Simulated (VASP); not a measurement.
Computed with MS2 meta-GGA, VASP's PBE PAW potentials (set 64) (plane waves; VASP 6.6.1).

VASP input:

**INCAR**
```
METAGGA=MS2
EDIFFG=-0.01
LMIXTAU=.True.
ISIF=3
SYSTEM=HgS
LASPH=.True.
NELM=100   # most electronic steps
NSW=60
IBRION=2   # conjugate gradients
LMAXMIX=6   # l cut-off of mixed one-centre charges
EDIFF=1E-6   # SCF stop (eV)
LWAVE=.False.
ISMEAR=0   # Gaussian
LREAL=.False.   # projection in real space or not
ENCUT=520   # plane-wave cut-off (eV)
SIGMA=0.05
PREC=Accurate
LCHARG=.False.
ALGO=Normal
```

File KPOINTS:
```
Regular mesh
0
Gamma
  7 7 7
```

File POSCAR:
```
HgS
1
    0.0000000000     2.9250000000     2.9250000000
    2.9250000000     0.0000000000     2.9250000000
    2.9250000000     2.9250000000     0.0000000000
Hg S
1 1
Direct
  0.0000000000   0.0000000000   0.0000000000
  0.2500000000   0.2500000000   0.2500000000
```

POTCAR, in this order: Hg S (PBE.64 set). Program: vasp_std.

Output of the run:

**OSZICAR**
```
       N       E                     dE             d eps       ncg     rms          rms(c)
DAV:   1     0.119012128594E+03    0.11901E+03   -0.86029E+03   520   0.123E+03
DAV:   2    -0.269516094827E+01   -0.12171E+03   -0.11312E+03   565   0.278E+02
DAV:   3    -0.801917637866E+01   -0.53240E+01   -0.52978E+01   630   0.647E+01
DAV:   4    -0.805747559357E+01   -0.38299E-01   -0.38288E-01   570   0.572E+00
DAV:   5    -0.805793036326E+01   -0.45477E-03   -0.45476E-03   625   0.608E-01    0.209E+01
DAV:   6     0.112229904897E+02    0.19281E+02   -0.25102E+01   520   0.811E+01    0.935E+00
DAV:   7     0.993044184026E+01   -0.12925E+01   -0.13333E+00   525   0.118E+01    0.680E+00
DAV:   8     0.102545162422E+02    0.32407E+00   -0.41458E+00   520   0.315E+01    0.650E+00
DAV:   9     0.100301144409E+02   -0.22440E+00   -0.23541E+00   520   0.256E+01    0.102E+00
DAV:  10     0.102171656361E+02    0.18705E+00   -0.24434E-01   520   0.699E+00    0.138E+00
DAV:  11     0.101590589442E+02   -0.58107E-01   -0.29339E-02   520   0.292E+00    0.396E-01
DAV:  12     0.101591063295E+02    0.47385E-04   -0.45967E-03   530   0.771E-01    0.288E-01
DAV:  13     0.101566256842E+02   -0.24806E-02   -0.50259E-04   550   0.334E-01    0.144E-01
DAV:  14     0.101557990758E+02   -0.82661E-03   -0.74897E-04   520   0.385E-01    0.508E-02
DAV:  15     0.101558392244E+02    0.40149E-04   -0.13936E-04   520   0.143E-01    0.360E-02
DAV:  16     0.101557924253E+02   -0.46799E-04   -0.47810E-05   530   0.945E-02    0.172E-02
DAV:  17     0.101557722798E+02   -0.20145E-04   -0.10786E-05   530   0.392E-02    0.966E-03
DAV:  18     0.101557685107E+02   -0.37692E-05   -0.13167E-06   402   0.136E-02    0.491E-03
DAV:  19     0.101557669570E+02   -0.15536E-05   -0.63352E-07   265   0.117E-02    0.316E-03
DAV:  20     0.101557674219E+02    0.46486E-06   -0.24529E-07   260   0.740E-03
   1 F= 0.10155767E+02 E0= 0.10155880E+02  d E =0.101558E+02
       N       E                     dE             d eps       ncg     rms          rms(c)
DAV:   1     0.981055009264E+01   -0.34522E+00   -0.97225E+00   530   0.417E+01    0.600E+00
DAV:   2     0.100847253101E+02    0.27418E+00   -0.66227E-01   525   0.132E+01    0.221E+00
DAV:   3     0.101391924858E+02    0.54467E-01   -0.21722E-01   540   0.610E+00    0.259E+00
DAV:   4     0.101705664510E+02    0.31374E-01   -0.10043E-01   520   0.473E+00    0.750E-01
DAV:   5     0.101436603415E+02   -0.26906E-01   -0.77256E-02   520   0.416E+00    0.447E-01
DAV:   6     0.101453486923E+02    0.16884E-02   -0.83525E-03   520   0.127E+00    0.253E-01
DAV:   7     0.101428191874E+02   -0.25295E-02   -0.61743E-03   520   0.116E+00    0.121E-01
DAV:   8     0.101428463671E+02    0.27180E-04   -0.97369E-04   520   0.525E-01    0.292E-02
DAV:   9     0.101425570979E+02   -0.28927E-03   -0.11229E-04   540   0.130E-01    0.171E-02
DAV:  10     0.101425634003E+02    0.63025E-05   -0.12000E-05   540   0.483E-02    0.585E-03
DAV:  11     0.101425524788E+02   -0.10921E-04   -0.30493E-06   535   0.242E-02    0.423E-03
DAV:  12     0.101425551275E+02    0.26487E-05   -0.77669E-07   265   0.152E-02    0.190E-03
DAV:  13     0.101425525463E+02   -0.25813E-05   -0.41466E-07   265   0.975E-03    0.104E-03
DAV:  14     0.101425528131E+02    0.26687E-06   -0.21456E-08   260   0.191E-03
   2 F= 0.10142553E+02 E0= 0.10142665E+02  d E =-.132146E-01
       N       E                     dE             d eps       ncg     rms          rms(c)
DAV:   1     0.101033744261E+02   -0.39178E-01   -0.91876E-01   530   0.126E+01    0.168E+00
DAV:   2     0.101353272978E+02    0.31953E-01   -0.79217E-02   525   0.485E+00    0.616E-01
DAV:   3     0.101396963439E+02    0.43690E-02   -0.19382E-02   540   0.176E+00    0.693E-01
DAV:   4     0.101408878420E+02    0.11915E-02   -0.83378E-03   520   0.145E+00    0.234E-01
DAV:   5     0.101412601076E+02    0.37227E-03   -0.14623E-02   520   0.193E+00    0.373E-01
DAV:   6     0.101398877214E+02   -0.13724E-02   -0.40272E-03   520   0.102E+00    0.363E-02
DAV:   7     0.101398426824E+02   -0.45039E-04   -0.28588E-04   525   0.267E-01    0.706E-02
DAV:   8     0.101398044591E+02   -0.38223E-04   -0.10788E-04   535   0.169E-01    0.880E-03
DAV:   9     0.101397990131E+02   -0.54460E-05   -0.73520E-06   590   0.293E-02    0.319E-03
DAV:  10     0.101397977748E+02   -0.12383E-05   -0.27576E-07   275   0.756E-03    0.286E-03
DAV:  11     0.101397986799E+02    0.90514E-06   -0.15349E-07   260   0.601E-03
   3 F= 0.10139799E+02 E0= 0.10139911E+02  d E =-.159687E-01
```

OUTCAR:
```
------------------------ aborting loop because EDIFF is reached ----------------------------------------
  FORCE on cell =-STRESS in cart. coord.  units (eV):
  Direction    XX          YY          ZZ          XY          YZ          ZX
  --------------------------------------------------------------------------------------
  Total       -0.0005976     -0.0005976     -0.0005976      0.0000000     -0.0000000      0.0000000
  in kB       -0.0183718     -0.0183718     -0.0183718      0.0000000     -0.0000000      0.0000000
  external PRESSURE =      -0.0183718 kB  Pullay stress =       0.0000000 kB
  volume of cell :       52.11
      direct lattice vectors                 reciprocal lattice vectors
     0.000000000  2.964648489  2.964648489    -0.168654059  0.168654059  0.168654059
     2.964648489  0.000000000  2.964648489     0.168654059 -0.168654059  0.168654059
     2.964648489  2.964648489  0.000000000     0.168654059  0.168654059 -0.168654059
 POSITION                                       TOTAL-FORCE (eV/Angst)
 -----------------------------------------------------------------------------------
      0.00000      0.00000      0.00000        -0.000000     -0.000000     -0.000000
      1.48232      1.48232      1.48232         0.000000      0.000000      0.000000
 -----------------------------------------------------------------------------------
    total drift:                                0.000004      0.000004      0.000004
  FREE ENERGIE OF THE ION-ELECTRON SYSTEM (eV)
  ---------------------------------------------------
  free  energy   TOTEN  =        10.1397986799 eV

  energy  without entropy=       10.1400235522  energy(sigma->0) =       10.13991112

 reached required accuracy - stopping structural energy minimisation
```
(Selected blocks of OUTCAR.)

CONTCAR:
```
HgS
   1.00000000000000
     0.0000000000000000    2.9646484885006257    2.9646484885006257
     2.9646484885006257    0.0000000000000000    2.9646484885006257
     2.9646484885006257    2.9646484885006257    0.0000000000000000
  Hg              S
     1     1
Direct
     0.0000000000000000    0.0000000000000000    0.0000000000000000
     0.2500000000000000    0.2500000000000000    0.2500000000000000
```

Energy and stress use the plane-wave basis of the starting cell.

The compound is HgS in the zinc blende structure, metacinnabar; cinnabar is the stable form. This run relaxes it. Symmetry was kept, so distortions that lower it aren't found.
